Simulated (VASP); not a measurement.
Output of a VASP run:

OUTCAR:
```
 ion  position               nearest neighbor table
   1  0.941  0.000  0.729-  12 2.02  12 2.02  11 2.05
   2  0.510  0.500  0.690-  12 2.10  11 2.11  11 2.11  14 2.15
   3  0.008  0.000  0.634-  13 2.11  14 2.12  14 2.12  11 2.13
   4  0.508  0.500  0.581-  14 2.11  13 2.11  13 2.11  16 2.12
   5  0.007  0.000  0.527-  16 2.11  16 2.11  13 2.12  15 2.12
   6  0.507  0.500  0.473-  15 2.11  15 2.11  18 2.12  16 2.12
   7  0.008  0.000  0.419-  17 2.11  18 2.11  18 2.11  15 2.12
   8  0.508  0.500  0.366-  18 2.11  17 2.12  17 2.12  20 2.13
   9  0.010  0.000  0.310-  19 2.10  20 2.11  20 2.11  17 2.15
  10  0.441  0.500  0.271-  19 2.02  19 2.02  20 2.05
  11  0.259  0.000  0.687-   1 2.05   2 2.11   2 2.11   3 2.13
  12  0.748  0.500  0.744-   1 2.02   1 2.02   2 2.10
  13  0.257  0.000  0.580-   3 2.11   4 2.11   4 2.11   5 2.12
  14  0.756  0.500  0.634-   4 2.11   3 2.12   3 2.12   2 2.15
  15  0.256  0.000  0.473-   6 2.11   6 2.11   7 2.12   5 2.12
  16  0.756  0.500  0.527-   5 2.11   5 2.11   4 2.12   6 2.12
  17  0.256  0.000  0.366-   7 2.11   8 2.12   8 2.12   9 2.15
  18  0.757  0.500  0.420-   8 2.11   7 2.11   7 2.11   6 2.12
  19  0.248  0.000  0.256-  10 2.02  10 2.02   9 2.10
  20  0.759  0.500  0.313-  10 2.05   9 2.11   9 2.11   8 2.13
  LATTYP: Found a simple orthorhombic cell.
 ALAT       =     3.4489090980
 B/A-ratio  =     1.4142135724
 C/A-ratio  =     9.3558939601
 Subroutine PRICEL returns:
 Original cell was already a primitive cell.
 Subroutine GETGRP returns: Found  4 space group operations
The static configuration has the point symmetry C_1h.
 The point group associated with its full space group is C_2v.
The dynamic configuration has the point symmetry C_1h.
 Subroutine INISYM returns: Found  4 space group operations
 Subroutine IBZKPT returns following result:
 Found     12 irreducible k-points:

 Following reciprocal coordinates:
            Coordinates               Weight
  0.000000  0.000000  0.000000      1.000000
  0.250000  0.000000  0.000000      2.000000
  0.500000  0.000000  0.000000      1.000000
  0.000000  0.166667  0.000000      2.000000
  0.250000  0.166667  0.000000      4.000000
  0.500000  0.166667  0.000000      2.000000
  0.000000  0.333333  0.000000      2.000000
  0.250000  0.333333  0.000000      4.000000
  0.500000  0.333333  0.000000      2.000000
  0.000000  0.500000  0.000000      1.000000
  0.250000  0.500000  0.000000      2.000000
  0.500000  0.500000  0.000000      1.000000
   k-points           NKPTS =     12   k-points in BZ     NKDIM =     12   number of bands    NBANDS=     51
   number of dos      NEDOS =    301   number of ions     NIONS =     20
   total plane-waves  NPLWV =  69120
   dimension x,y,z NGX =    24 NGY =   18 NGZ =  160
   dimension x,y,z NGXF=    48 NGYF=   36 NGZF=  320
   ions per type =              10  10
   PREC   = normal    normal or accurate (medium, high low for compatibility)
   ISTART =      1    job   : 0-new  1-cont  2-samecut
   ICHARG =      0    charge: 1-file 2-atom 10-const
   ISPIN  =      1    spin polarized calculation?
   LNONCOLLINEAR =      F non collinear calculations
   LSORBIT =      F    spin-orbit coupling
   INIWAV =      1    electr: 0-lowe 1-rand  2-diag
   ENCUT  =  400.0 eV  29.40 Ry    5.42 a.u.   7.95  5.62 52.62*2*pi/ulx,y,z
   NELM   =    100;   NELMIN=  4; NELMDL=  0     # of ELM steps
   EDIFF  = 0.1E-05   stopping-criterion for ELM
   LREAL  =      T    real-space projection
   NLSPLINE    = F    spline interpolate recip. space projectors
   LMAXMIX     =    2 max onsite mixed and CHGCAR
   VOSKOWN=      0    Vosko Wilk Nusair interpolation
   EDIFFG = 0.1E-04   stopping-criterion for IOM
   NSW    =      0    number of steps for IOM
   NBLOCK =      1;   KBLOCK =      1    inner block; outer block
   IBRION =     -1    ionic relax: 0-MD 1-quasi-New 2-CG
   NFREE  =      0    steps in history (QN), initial steepest desc. (CG)
   ISIF   =      2    stress and relaxation
   ISYM   =      2    0-nonsym 1-usesym 2-fastsym
   TEIN   =    0.0    initial temperature
   TEBEG  =    0.0;   TEEND  =   0.0 temperature during run
   SMASS  =  -3.00    Nose mass-parameter (am)
   PSTRESS=    0.0 pullay stress
...
```

### OSZICAR
```
       N       E                     dE             d eps       ncg     rms          rms(c)
DAV:   1    -0.988256872067E+02   -0.98826E+02   -0.31484E-05  1736   0.410E-02    0.935E-03
DAV:   2    -0.988256839522E+02    0.32545E-05   -0.91041E-06  1429   0.202E-02    0.337E-03
DAV:   3    -0.988256829794E+02    0.97278E-06   -0.25879E-06  1264   0.104E-02    0.287E-03
DAV:   4    -0.988256827529E+02    0.22651E-06   -0.12611E-06  1048   0.711E-03
   1 F= -.98825683E+02 E0= -.98825683E+02  d E =-.134693E-13
```

**OUTCAR**
```
------------------------ aborting loop because EDIFF is reached ----------------------------------------
  FORCE on cell =-STRESS in cart. coord.  units (eV):
  Direction    XX          YY          ZZ          XY          YZ          ZX
  --------------------------------------------------------------------------------------
  Total       -0.6106909     -1.4693470     -0.6404996      0.0000000      0.0000000      0.0000000
  in kB       -1.8025467     -4.3370001     -1.8905315      0.0000000      0.0000000      0.0000000
  external PRESSURE =      -2.6766928 kB  Pullay stress =       0.0000000 kB
  volume of cell :      542.81
      direct lattice vectors                 reciprocal lattice vectors
     4.877494056  0.000000000  0.000000000     0.205023315  0.000000000  0.000000000
     0.000000000  3.448909098  0.000000000     0.000000000  0.289946755  0.000000000
     0.000000000  0.000000000 32.267627799     0.000000000  0.000000000  0.030990812
 POSITION                                       TOTAL-FORCE (eV/Angst)
 -----------------------------------------------------------------------------------
      4.58819      0.00000     23.51373         0.024149      0.000000     -0.008464
      2.48636      1.72445     22.24903         0.001223      0.000000     -0.005794
      0.03863      0.00000     20.44294        -0.008545      0.000000     -0.014367
      2.47685      1.72445     18.73626        -0.005636      0.000000     -0.019477
      0.03242      0.00000     16.99688         0.006570      0.000000     -0.003767
      2.47117      1.72445     15.27075         0.006570      0.000000      0.003767
      0.03811      0.00000     13.53137        -0.005636      0.000000      0.019477
      2.47738      1.72445     11.82468        -0.008545      0.000000      0.014367
      0.04761      0.00000     10.01860         0.001223      0.000000      0.005794
      2.14944      1.72445      8.75390         0.024149      0.000000      0.008464
      1.26438      0.00000     22.18380        -0.004571      0.000000     -0.004829
      3.64876      1.72445     24.00040        -0.007906      0.000000      0.002260
      1.25531      0.00000     18.72462        -0.011863      0.000000     -0.006133
      3.68763      1.72445     20.46681         0.004604      0.000000      0.014206
      1.25081      0.00000     15.26580         0.001976      0.000000      0.007588
      3.68956      1.72445     17.00183         0.001976      0.000000     -0.007588
      1.24888      0.00000     11.80082         0.004604      0.000000     -0.014206
      3.69406      1.72445     13.54300        -0.011863      0.000000      0.006133
      1.21002      0.00000      8.26722        -0.007906      0.000000     -0.002260
      3.70313      1.72445     10.08383        -0.004571      0.000000      0.004829
 -----------------------------------------------------------------------------------
    total drift:                                0.030716     -0.000000     -0.000007
  FREE ENERGIE OF THE ION-ELECTRON SYSTEM (eV)
  ---------------------------------------------------
  free  energy   TOTEN  =       -98.8256827529 eV

  energy  without entropy=      -98.8256827529  energy(sigma->0) =      -98.82568275

 total charge

# of ion       s       p       d       tot
------------------------------------------
    1        0.415   0.612   0.000   1.026
    2        0.379   0.625   0.000   1.003
    3        0.381   0.631   0.000   1.012
    4        0.382   0.634   0.000   1.016
    5        0.382   0.632   0.000   1.014
    6        0.382   0.632   0.000   1.014
    7        0.382   0.634   0.000   1.016
    8        0.381   0.631   0.000   1.012
    9        0.379   0.625   0.000   1.003
   10        0.415   0.612   0.000   1.026
   11        1.306   2.526   0.000   3.832
   12        1.318   2.490   0.000   3.808
   13        1.305   2.521   0.000   3.827
   14        1.306   2.514   0.000   3.820
   15        1.305   2.520   0.000   3.826
   16        1.305   2.520   0.000   3.826
   17        1.306   2.514   0.000   3.820
   18        1.305   2.521   0.000   3.827
   19        1.318   2.490   0.000   3.808
   20        1.306   2.526   0.000   3.832
--------------------------------------------------
tot         16.960  31.411   0.000  48.371
```
(Selected blocks of OUTCAR.)

File POSCAR:
```
BeS(110) slab
1
    4.8774940563     0.0000000000     0.0000000000
    0.0000000000     3.4489090980     0.0000000000
    0.0000000000     0.0000000000    32.2676277990
Be S
10 10
Direct
  0.9406858610   0.0000000000   0.7287096346
  0.5097608190   0.5000000000   0.6895154789
  0.0079203239   0.0000000000   0.6335434289
  0.5078127013   0.5000000000   0.5806520003
  0.0066469081   0.0000000000   0.5267470623
  0.5066469081   0.5000000000   0.4732529377
  0.0078127013   0.0000000000   0.4193479997
  0.5079203239   0.5000000000   0.3664565711
  0.0097608190   0.0000000000   0.3104845211
  0.4406858610   0.5000000000   0.2712903654
  0.2592282664   0.0000000000   0.6874938544
  0.7480816429   0.5000000000   0.7437919953
  0.2573677728   0.0000000000   0.5802912919
  0.7560495275   0.5000000000   0.6342829314
  0.2564461770   0.0000000000   0.4730994863
  0.7564461770   0.5000000000   0.5269005137
  0.2560495275   0.0000000000   0.3657170686
  0.7573677728   0.5000000000   0.4197087081
  0.2480816429   0.0000000000   0.2562080047
  0.7592282664   0.5000000000   0.3125061456
```

Q: Reconstruct the remaining input files.

A: One answer among several that fit: the input of the run itself, PBE GGA, plane waves, VASP's PBE PAW potentials (set 64).

### INCAR
```
! general
SYSTEM=BeS(110) slab
PREC  =Normal
ENCUT =400
LREAL =Auto
LASPH =.TRUE.

! electronic loop
EDIFF =1E-6
NELM  =100
NELMIN=4
ALGO  =Normal

! smearing
ISMEAR=0
SIGMA =0.05

! functional
GGA   =PE

! output
LWAVE =.FALSE.
LCHARG=.FALSE.
LORBIT=11
LVHAR =.TRUE.

! other
LDIPOL=.TRUE.
IDIPOL=3
DIPOL =0.5 0.5 0.5
```

KPOINTS:
```
kpoints
0
Gamma
  4 6 1
```

POTCAR, in this order: Be S (PBE.64 set). Program: vasp_std. Read from the step before: WAVECAR.

The cell is a thin slab with vacuum, built from BeS (zinc blende): (110) face.
